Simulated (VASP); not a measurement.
Computed with PBE GGA with D3 dispersion (Becke-Johnson damping), VASP's PBE PAW potentials (set 64) (plane waves; VASP).

The input files of a VASP run:

File POSCAR:
```
MoSe2 slab of MoSe2/Pd
1
    5.6984470000     0.0000000000     0.0000000000
   -2.8492240000     4.9350000000     0.0000000000
    0.0000000000     0.0000000000    18.3359400000
Mo Se
3 6
Direct
  0.3333330000   1.0000000000   0.5000000000
  0.6666670000   0.6666670000   0.5000000000
  1.0000000000   0.3333330000   0.5000000000
  0.3333330000   0.3333330000   0.5911616739
  0.3333330000   0.3333330000   0.4088383261
  0.6666670000   1.0000000000   0.5911616739
  0.6666670000   1.0000000000   0.4088383261
  1.0000000000   0.6666670000   0.5911616739
  0.0000000000   0.6666670000   0.4088383261
```

**KPOINTS**
```
Automatic
0
Gamma
5 5 1
0 0 0
```

INCAR:
```
SYSTEM = MoSe2 slab of MoSe2/Pd
PREC = Normal
ENCUT = 350
EDIFF = 1E-6
NELM = 100
ALGO = Normal
LREAL = Auto
LASPH = .TRUE.
ISMEAR = 0
SIGMA = 0.05
GGA = PE
IVDW = 12
LMAXMIX = 4
LWAVE = .FALSE.
LCHARG = .FALSE.
NELMIN = 4
LDIPOL = .TRUE.
IDIPOL = 3
DIPOL = 0.5 0.5 0.5
SYMPREC = 1E-4
LVHAR = .TRUE.
LORBIT = 11
```

POTCAR, in this order: Mo Se (PBE.64 set). Program: vasp_std. Read from the step before: WAVECAR.

Output

OSZICAR:
```
       N       E                     dE             d eps       ncg     rms          rms(c)
DAV:   1    -0.598942102396E+02   -0.59894E+02   -0.10984E-03   440   0.117E-01    0.701E-02
DAV:   2    -0.598941482129E+02    0.62027E-04   -0.23967E-03   440   0.175E-01    0.597E-02
DAV:   3    -0.598940838076E+02    0.64405E-04   -0.38791E-04   480   0.744E-02    0.968E-03
DAV:   4    -0.598940838985E+02   -0.90894E-07   -0.10156E-05   384   0.139E-02    0.317E-03
DAV:   5    -0.598940837366E+02    0.16194E-06   -0.29705E-06   352   0.583E-03
   1 F= -.63013822E+02 E0= -.63013822E+02  d E =-.181679E-14
```

**OUTCAR**
```
------------------------ aborting loop because EDIFF is reached ----------------------------------------
 Edisp (eV)   -3.11974
  FORCE on cell =-STRESS in cart. coord.  units (eV):
  Direction    XX          YY          ZZ          XY          YZ          ZX
  --------------------------------------------------------------------------------------
  Total      -0.90207    -0.90207    -0.21694     0.00000    -0.00000     0.00000
  in kB      -2.80288    -2.80288    -0.67407     0.00000    -0.00000     0.00000
  external pressure =       -2.09 kB  Pullay stress =        0.00 kB
  volume of cell :      515.64
      direct lattice vectors                 reciprocal lattice vectors
     5.698447000  0.000000000  0.000000000     0.175486409  0.101317140  0.000000000
    -2.849224000  4.935000000  0.000000000     0.000000000  0.202634245  0.000000000
     0.000000000  0.000000000 18.335940000     0.000000000  0.000000000  0.054537700
 POSITION                                       TOTAL-FORCE (eV/Angst)
 -----------------------------------------------------------------------------------
      1.89948      0.00000      9.16797         0.000000      0.000000      0.000000
      1.89948      3.29000      9.16797        -0.000000      0.000000     -0.000000
     -0.94974      1.64500      9.16797        -0.000000      0.000000     -0.000000
      0.94974      1.64500     10.83950         0.000000     -0.000000      0.002561
      0.94974      1.64500      7.49644        -0.000000     -0.000000     -0.002561
      3.79897      0.00000     10.83950        -0.000000      0.000000      0.002561
      3.79897      0.00000      7.49644         0.000000      0.000000     -0.002561
     -1.89948      3.29000     10.83950        -0.000000      0.000000      0.002561
     -1.89948      3.29000      7.49644         0.000000      0.000000     -0.002561
 -----------------------------------------------------------------------------------
    total drift:                                0.000016      0.000027     -0.000001
  FREE ENERGIE OF THE ION-ELECTRON SYSTEM (eV)
  ---------------------------------------------------
  free  energy   TOTEN  =       -63.0138222332 eV

  energy  without entropy=      -63.0138222332  energy(sigma->0) =      -63.01382223

 total charge

# of ion       s       p       d       tot
------------------------------------------
    1        0.390   0.527   4.381   5.297
    2        0.390   0.527   4.381   5.297
    3        0.390   0.527   4.381   5.297
    4        1.479   2.325   0.061   3.865
    5        1.479   2.325   0.061   3.865
    6        1.479   2.325   0.061   3.865
    7        1.479   2.325   0.061   3.865
    8        1.479   2.325   0.061   3.865
    9        1.479   2.325   0.061   3.865
--------------------------------------------------
tot         10.041  15.531  13.509  39.081
```
(Selected blocks of OUTCAR.)

File OUTCAR:
```
 val. band max:       -1.8231176702   @ k =   0.0000   0.0000   0.0000

 cond. band min:      -0.3039309895   @ k =   0.0000   0.0000   0.0000


 Fermi energy:        -1.5592756020

 k-point     1 :       0.0000    0.0000    0.0000
  band No.  band energies     occupation
      1     -16.0833      2.00000
      2     -15.1407      2.00000
      3     -14.0579      2.00000
      4     -14.0579      2.00000
      5     -13.9224      2.00000
      6     -13.9224      2.00000
      7      -7.2647      2.00000
      8      -6.8956      2.00000
      9      -6.8956      2.00000
     10      -6.3761      2.00000
     11      -6.3761      2.00000
     12      -5.8407      2.00000
     13      -5.8406      2.00000
     14      -5.2339      2.00000
     15      -5.2339      2.00000
     16      -4.8212      2.00000
     17      -4.8212      2.00000
     18      -3.9768      2.00000
     19      -3.9768      2.00000
     20      -3.9423      2.00000
     21      -3.9423      2.00000
     22      -3.7154      2.00000
     23      -2.9445      2.00000
     24      -2.9445      2.00000
     25      -2.1672      2.00000
     26      -1.8231      2.00000
     27      -1.8231      2.00000
     28      -0.3039      0.00000
     29      -0.3039      0.00000
     30       0.7110      0.00000
     31       0.7111      0.00000
     32       1.1093      0.00000

 k-point     2 :       0.2000    0.0000    0.0000
  band No.  band energies     occupation
      1     -15.9068      2.00000
      2     -15.0335      2.00000
      3     -14.2403      2.00000
      4     -14.1601      2.00000
      5     -14.0356      2.00000
      6     -13.9930      2.00000
      7      -7.0464      2.00000
      8      -6.9993      2.00000
      9      -6.7643      2.00000
     10      -6.7632      2.00000
     11      -6.6235      2.00000
     12      -5.5401      2.00000
     13      -5.3392      2.00000
     14      -4.9629      2.00000
     15      -4.8967      2.00000
     16      -4.8543      2.00000
...
```

The cell is a thin slab with vacuum, built from MoSe2 (2H layered).
